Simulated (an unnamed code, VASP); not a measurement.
## KTaCl3: VASP beside the unnamed code

One calculation is typed for both programs; each brings its own data sets. How far apart do they land? The cell is generated by rule, not measured, and may not be a known phase. The cell is taken from a series of runs on this material, whose earlier steps may have relaxed, scaled, displaced or heated it; both programs get it as it stands.

Calculated with the unnamed code; plane waves, with VASP 6.6.1 beside it; PBEsol.

The structure was built from a prototype and need not be the compound's stable phase.

**1. Set-up**

It takes space group Pm-3m (No. 221, cubic). The conventional cell has a = 5.366 Å, b = 5.366 Å, c = 5.366 Å, α = 90.00°, β = 90.00°, γ = 90.00°. K has 12 Cl at 3.79 Å nearest. Ta has 6 Cl at 2.68 Å nearest. Nearest to Cl lie 2 Ta at 2.68 Å and 4 K at 3.79 Å. Farther neighbours and most contacts between anions are not listed.

**2. The unnamed code: relaxation of cell and atoms, PBEsol**

The unnamed code runs on its default PAW (the set named soft_2) files.

The relaxed volume is the usual yardstick between codes: in a stiff, nearly cubic crystal its relative difference is about their pressure difference at one cell divided by the bulk modulus.

input.yaml reads:

```yaml
crystal:
  lattice:
    - [5.3658, 0.0, 0.0]
    - [0.0, 5.3658, 0.0]
    - [0.0, 0.0, 5.3658]
  atoms:
    - { symbol: K, position: [0.0, 0.0, 0.0] }
    - { symbol: Ta, position: [0.5, 0.5, 0.5] }
    - { symbol: Cl, position: [0.5, 0.5, 0.0] }
    - { symbol: Cl, position: [0.5, 0.0, 0.5] }
    - { symbol: Cl, position: [0.0, 0.5, 0.5] }
kpoints:
  mp_grid: { grid: [4, 4, 4] }
hamiltonian:
  xc: pbesol
scf:
  occupations: { method: fermi_dirac, width: 0.02 }
relax:
  f_tol: 0.01
  max_steps: 80
  cell: {}
```

Command:

```
> dft run input.yaml --threads 4 --pin off --max-ram 9216MiB --backend cpu --events-out ev --progress --plain --runs-dir out
```

Numbers of over 12 decimals in the logs are rounded to 6 here.

The program printed:

```text
Engine: dft, x86_64-unknown-linux-gnu
Pseudopotentials: kind: paw
Pseudopotential: K, paw, valence charge 9, recommended cutoff 420 eV (normal), K.paw
Pseudopotential: Ta, paw, valence charge 13, recommended cutoff 420 eV (normal), Ta.paw
Pseudopotential: Cl, paw, valence charge 7, recommended cutoff 420 eV (normal), Cl.paw
Functional definition: PBEsol
  exchange = pbesol_x
  correlation = pbesol_c
Crystal: 5 atoms, lattice volume = 154.491 Å³
Basis set: ecut = 420 eV, 2969 PW (Γ), exchange–correlation on 72×72×72 points (8 copies of the dense FFT grid, shifted against one another)
Bands: 27, of which v1, the nominal top of the filled ones, is band 22 counted from 1 (21 counted from 0)
Symmetry: 48 space group operations
Space group: Pm-3m (ITA 221), of the structure as read, at distance tolerance 5.4e-5 Å
k-points: 10 of 64
Non-local potential: K, projectors of the file, l = 0: 3, l = 1: 2, l = 2: 2
Non-local potential: Ta, projectors of the file, l = 0: 3, l = 1: 2, l = 2: 2, l = 3: 1
Non-local potential: Cl, projectors of the file, l = 0: 2, l = 1: 2, l = 2: 2
PAW form: soft (Blöchl's): semilocal exchange-correlation on the pseudo side does not see the compensation charge
PAW frozen core: K, regenerated for the run's functional, and the local potential with it (the file was generated under x = pbe(κ = 0.804, μ = 0.219515), c = pbe(β = 0.066725))
PAW frozen core: Ta, regenerated for the run's functional, and the local potential with it (the file was generated under x = pbe(κ = 0.804, μ = 0.219515), c = pbe(β = 0.066725))
PAW frozen core: Cl, regenerated for the run's functional, and the local potential with it (the file was generated under x = pbe(κ = 0.804, μ = 0.219515), c = pbe(β = 0.066725))
PAW one-centre angular grid: K, 110 points (default); XC on 64 Gauss nodes
PAW one-centre angular grid: Ta, 590 points (default); XC on 64 Gauss nodes
PAW one-centre angular grid: Cl, 110 points (default); XC on 64 Gauss nodes
Initial density: superposition of atomic densities (neutral atoms: chi_scale 0, normalization atom), corrected by the library's trained network
Initial wavefunctions: pseudopotential atomic-orbital guess
Functional: x = pbesol(κ = 0.804, μ = 0.123457), c = pbesol(β = 0.046)
SCF iter   1: F=—  HF=-14508.309531 eV  |F-HF|=—  |Δ(HF+E_count)|=         —  Δρ=6.61e-3  dr2=1.14e-1  ethr=1.77e-3  ⟨swp⟩=7.7  Hψ=1311  notcnv=0
preconditioner: auto → LDOS  [metal: Δε(μ)=0.030 eV  Ē_g=10.356 eV  σ=0.020 eV  W_gap=0.35  n_scr=26 (ndim 8)  ℏωp=17.2 eV  f_vac=0.107  D(μ)=12.89/eV (n_scr^D=170)  β→1.0]
SCF iter   2: F=—  HF=-14508.287959 eV  |F-HF|=—  |Δ(HF+E_count)|=   2.16e-2  Δρ=3.69e-3  dr2=3.51e-2  ethr=2.64e-4  ⟨swp⟩=2.1  Hψ=502  notcnv=0  defer=4
SCF iter   3: F=—  HF=-14508.287086 eV  |F-HF|=—  |Δ(HF+E_count)|=   8.73e-4  Δρ=2.55e-3  dr2=2.37e-2  ethr=8.16e-5  ⟨swp⟩=2.9  Hψ=460  notcnv=0  defer=4
SCF iter   4: F=—  HF=-14508.283402 eV  |F-HF|=—  |Δ(HF+E_count)|=   3.68e-3  Δρ=1.24e-3  dr2=6.37e-3  ethr=5.51e-5  ⟨swp⟩=2.2  Hψ=382  notcnv=0  defer=4
SCF iter   5: F=—  HF=-14508.282098 eV  |F-HF|=—  |Δ(HF+E_count)|=   1.30e-3  Δρ=3.25e-4  dr2=3.12e-4  ethr=1.48e-5  ⟨swp⟩=2.5  Hψ=421  notcnv=0  defer=4
SCF iter   6: F=—  HF=-14508.282095 eV  |F-HF|=—  |Δ(HF+E_count)|=   2.87e-6  Δρ=1.47e-4  dr2=4.18e-5  ethr=7.25e-7  ⟨swp⟩=2.1  Hψ=443  notcnv=0  defer=4
SCF iter   7: F=—  HF=-14508.282024 eV  |F-HF|=—  |Δ(HF+E_count)|=   7.04e-5  Δρ=2.39e-5  dr2=1.28e-6  ethr=9.72e-8  ⟨swp⟩=2.0  Hψ=431  notcnv=0  defer=4
SCF iter   8: F=-14508.282025 eV  HF=-14508.282025 eV  |F-HF|=1.42e-8  |Δ(HF+E_count)|=   2.33e-7  Δρ=6.60e-6  dr2=6.90e-8  ethr=2.33e-10  ⟨swp⟩=3.2  Hψ=1169  notcnv=0
SCF 1 converged in 8 iterations: F = -14508.282025 eV  dr2 = 6.90e-8
  greatest PAW one-centre occupation: 1.000 electrons in one spin orbital (limit 2), on the Ta atom at site 1 (counted from 0), in its partial waves of l = 0
relax step   1: F+E_penalty+E_count = -14508.28202465 eV  Δ(F+E_penalty+E_count) = +0.000e0 eV  max|allowed force component| = 5.180e-30 eV/Å  Δτ_max = 0.0000 Å  P = -8.085 GPa  Ω = 154.491 Å³  (8 SCF iters, dr2 threshold 1.00e-7 eV, accepted)
[...]
relax step   2: F+E_penalty+E_count = -14509.28846914 eV  Δ(F+E_penalty+E_count) = -1.006e0 eV  max|allowed force component| = 1.123e-29 eV/Å  Δτ_max = 0.0000 Å  P = -6.088 GPa  Ω = 132.980 Å³  energy of the carried Pulay correction = +7.943e-4 eV  (7 SCF iters, dr2 threshold 5.00e-7 eV, accepted)
[...]
relax step   3: F+E_penalty+E_count = -14509.67179162 eV  Δ(F+E_penalty+E_count) = -3.833e-1 eV  max|allowed force component| = 3.359e-30 eV/Å  Δτ_max = 0.0000 Å  P = +0.951 GPa  Ω = 113.565 Å³  energy of the carried Pulay correction = +1.621e-3 eV  (8 SCF iters, dr2 threshold 5.00e-7 eV, accepted)
[...]
relax step   4: F+E_penalty+E_count = -14509.67675930 eV  Δ(F+E_penalty+E_count) = -4.968e-3 eV  max|allowed force component| = 1.288e-29 eV/Å  Δτ_max = 0.0000 Å  P = +0.015 GPa  Ω = 115.262 Å³  energy of the carried Pulay correction = +1.544e-3 eV  (6 SCF iters, dr2 threshold 5.00e-7 eV, accepted)
[...]
relax step   5: F+E_penalty+E_count = -14509.67577746 eV  Δ(F+E_penalty+E_count) = +9.818e-4 eV  max|allowed force component| = 1.541e-29 eV/Å  Δτ_max = 0.0000 Å  P = +0.013 GPa  Ω = 115.262 Å³  stress off target by 1.30e-2 GPa  SCF on the basis re-selected at this cell (its energy is not comparable with the rows above)  (7 SCF iters)
basis re-selected at this cell: Δ(F+E_penalty+E_count) = +9.818e-4 eV, ΔP = -0.002 GPa vs the last step (what re-selecting the basis moved, of the pressure what is left beyond the Pulay correction that the steps carried, after the strain that the cell walked since its last selection, with what the two solves' SCF thresholds leave and, on support functions, any second-order correction that the steps lacked; it is no m [...]
SCF converged after 7 iterations
Free energy (F): -14509.675777 eV
Harris-Foulkes:  -14509.675777 eV  (|F-HF|=4.18e-11)
Internal energy: -14509.664993 eV  (E = F + TS)
E sigma→0 (E₀):  -14509.670385 eV
Entropy (-TS):   -0.010784 eV (-2.157 meV/atom)
Fermi energy:    9.075847 eV
--- Per-component energies (eV) ---
  E_band       = -345.174446
  E_kinetic    = 1110.399848
  E_local      = -2313.102294  (includes V_loc(G=0)·N_el)
  E_nonlocal   = 117.996642
  E_hartree    = 805.087271
  E_xc         = -669.138902
  E_vxc        = -732.805608  (∫ρ·V_xc dr)
  E_paw        = -10960.795760  (= ΣΔE_a)
  E_vpaw       = -137.838236  (= ΣTr[D̂ρ^β])
  E_aug_tail   = 0.000422  (compensation charges beyond the density's cutoff)
  E_ewald      = -2600.669047
  E_core_change = 0.556828  (= ΣΔE_core)
  E_smearing   = -0.010784  (= −TS)
  E_closure    = 0.000000  (closes the sum)
  Σ components = -14509.675777   (vs F -14509.675777, Δ=0.00e0)
--- Forces (eV/Å), atoms counted from 1 ---
  atom   1  K      0.00000000     0.00000000    -0.00000000
  atom   2  Ta     0.00000000     0.00000000    -0.00000000
  atom   3  Cl    -0.00000000    -0.00000000    -0.00000000
  atom   4  Cl     0.00000000     0.00000000    -0.00000000
  atom   5  Cl    -0.00000000    -0.00000000     0.00000000
  max |Σ_I F_I| component: 1.12e-29 eV/Å
--- Stress (GPa, compression-positive) ---
        0.012978      -0.000000       0.000000
       -0.000000       0.012978      -0.000000
        0.000000      -0.000000       0.012978
  P = ⅓ Tr σ = 0.0130 GPa (0.130 kbar)
--- Relaxed structure (4 steps of the walk, 4 accepted, 1 SCFs on fresh bases) ---
  F+E_penalty+E_count = -14509.67577746 eV   max|allowed force component| = 1.541e-29 eV/Å   (the final SCF, on the basis selected at the relaxed cell)
  cell:  # Å, volume = 115.2625 Å³
    - [4.866641, 0, 0]
    - [0, 4.866641, 0.0]
    - [0, 0.0, 4.866641]
  atoms:
    - { symbol: K, position: [0, 0, 0] }
    - { symbol: Ta, position: [0.500000, 0.5, 0.5] }
    - { symbol: Cl, position: [0.500000, 0.5, 0] }
    - { symbol: Cl, position: [0.500000, 0, 0.5] }
    - { symbol: Cl, position: [0, 0.5, 0.5] }
```

It took 7.6 s on 4 threads of AMD EPYC 7R43 (Zen 3), shared host; peak memory 0.51 GiB.

In the SCF lines HF is the Harris–Foulkes energy and dr2 the Hartree energy of the density residual, in eV; the loop may stop once dr2 is under the threshold and the program's other checks hold. Hψ counts applications of the Hamiltonian.

**3. VASP: relaxation of cell and atoms, PBEsol**

The same cell, functional, mesh and smearing now go to VASP, with its own data sets.

Lines of VASP's logs that name or quote its potential files are left out.

INCAR reads:

```
SYSTEM = KTaCl3
ALGO = Normal
EDIFF = 1E-6
EDIFFG = -0.01
ENCUT = 600
GGA = PS
IBRION = 2
ISIF = 3
ISMEAR = -1
LASPH = .TRUE.
LCHARG = .FALSE.
LREAL = .FALSE.
LWAVE = .FALSE.
NELM = 60
NSW = 100
PREC = Accurate
SIGMA = 0.02
```

POSCAR reads:

```
KTaCl3
1.0
    5.3658000000      0.0000000000      0.0000000000
    0.0000000000      5.3658000000      0.0000000000
    0.0000000000      0.0000000000      5.3658000000
K Ta Cl
1 1 3
Direct
    0.0000000000      0.0000000000      0.0000000000
    0.5000000000      0.5000000000      0.5000000000
    0.5000000000      0.5000000000      0.0000000000
    0.5000000000      0.0000000000      0.5000000000
    0.0000000000      0.5000000000      0.5000000000
```

KPOINTS reads:

```
k-points
0
G
  4 4 4
  0 0 0
```

The projector-augmented-wave data sets are K_sv, Ta_pv and Cl (PBE family, release 64).

Command:

```
> mpirun -np 1 vasp_std > vasp.out
```

The program printed:

```text
[banner, memory and clock lines left out]
POSCAR found type information on POSCAR K TaCl
 POSCAR found :  3 types and       5 ions
|                                                                             |
|                                                                             |
|     You enforced a specific xc type in the INCAR file but a different       |
|     [... a line on the potential file left out ...]
|     I HOPE YOU KNOW WHAT YOU ARE DOING!                                     |
|                                                                             |

 LDA part: xc-table for (Slater+PW92), standard interpolation
 POSCAR, INCAR and KPOINTS ok, starting setup
 FFT: planning ... GRIDC
 FFT: planning ... GRID_SOFT
 FFT: planning ... GRID
 WAVECAR not read
 entering main loop
N       E                     dE             d eps       ncg     rms          rms(c)
DAV:   1     0.350802255549E+03    0.35080E+03   -0.20919E+04   480   0.168E+03
DAV:   2     0.406053728786E+01   -0.34674E+03   -0.34373E+03   624   0.367E+02
DAV:   3    -0.228766437354E+02   -0.26937E+02   -0.26696E+02   600   0.958E+01
DAV:   4    -0.239015859598E+02   -0.10249E+01   -0.10215E+01   784   0.166E+01
DAV:   5    -0.239378624352E+02   -0.36276E-01   -0.36272E-01   688   0.253E+00    0.110E+01
DAV:   6    -0.229964420191E+02    0.94142E+00   -0.48172E+00   632   0.864E+00    0.412E+00
DAV:   7    -0.229907295139E+02    0.57125E-02   -0.94157E-02   624   0.169E+00    0.227E+00
DAV:   8    -0.229868437487E+02    0.38858E-02   -0.30356E-02   664   0.114E+00    0.289E-01
DAV:   9    -0.229869600879E+02   -0.11634E-03   -0.31792E-03   800   0.293E-01    0.127E-01
DAV:  10    -0.229872444094E+02   -0.28432E-03   -0.13866E-03   632   0.197E-01    0.526E-02
DAV:  11    -0.229873195322E+02   -0.75123E-04   -0.19834E-04   664   0.835E-02    0.157E-02
DAV:  12    -0.229873273029E+02   -0.77708E-05   -0.13847E-05   704   0.212E-02    0.555E-03
DAV:  13    -0.229873280416E+02   -0.73865E-06   -0.12099E-06   472   0.691E-03
   1 F= -.22987328E+02 E0= -.22978996E+02  d E =-.229873E+02
[...]
2 F= -.24279880E+02 E0= -.24274419E+02  d E =-.129255E+01
[...]
3 F= -.24344288E+02 E0= -.24338876E+02  d E =-.135696E+01
       N       E                     dE             d eps       ncg     rms          rms(c)
DAV:   1    -0.243594864007E+02   -0.15198E-01   -0.37648E-01   544   0.486E+00    0.887E-01
DAV:   2    -0.243477525521E+02    0.11734E-01   -0.26237E-02   552   0.110E+00    0.316E-01
DAV:   3    -0.243452401821E+02    0.25124E-02   -0.96434E-03   720   0.601E-01    0.168E-01
DAV:   4    -0.243452984275E+02   -0.58245E-04   -0.20145E-04   744   0.825E-02    0.487E-02
DAV:   5    -0.243453116068E+02   -0.13179E-04   -0.10835E-04   792   0.583E-02    0.127E-02
DAV:   6    -0.243453129239E+02   -0.13172E-05   -0.41578E-06   608   0.143E-02    0.401E-03
DAV:   7    -0.243453133717E+02   -0.44781E-06   -0.27550E-07   424   0.400E-03
   4 F= -.24345313E+02 E0= -.24339902E+02  d E =-.135799E+01
[... lines that VASP prints between these steps are left out, but for these:]
 ZBRENT: extrapolating
 reached required accuracy - stopping structural energy minimisation
```

[end of part 1 of 2]

[Lines on the potential files, build, host, timing and source positions are cut from VASP's logs without a mark.]

[Logs are printed without paths, hosts, clocks, repeated set-up lines and the standing remarks that a program may print on its own settings, such as how far it seeks lower states.]

[Hosts, paths, dates, database ids (printed as entryN), source tags and the programs' standing remarks are cut or masked in the printed files.]

[VASP runs that did not converge can be left out without a line of their own.]
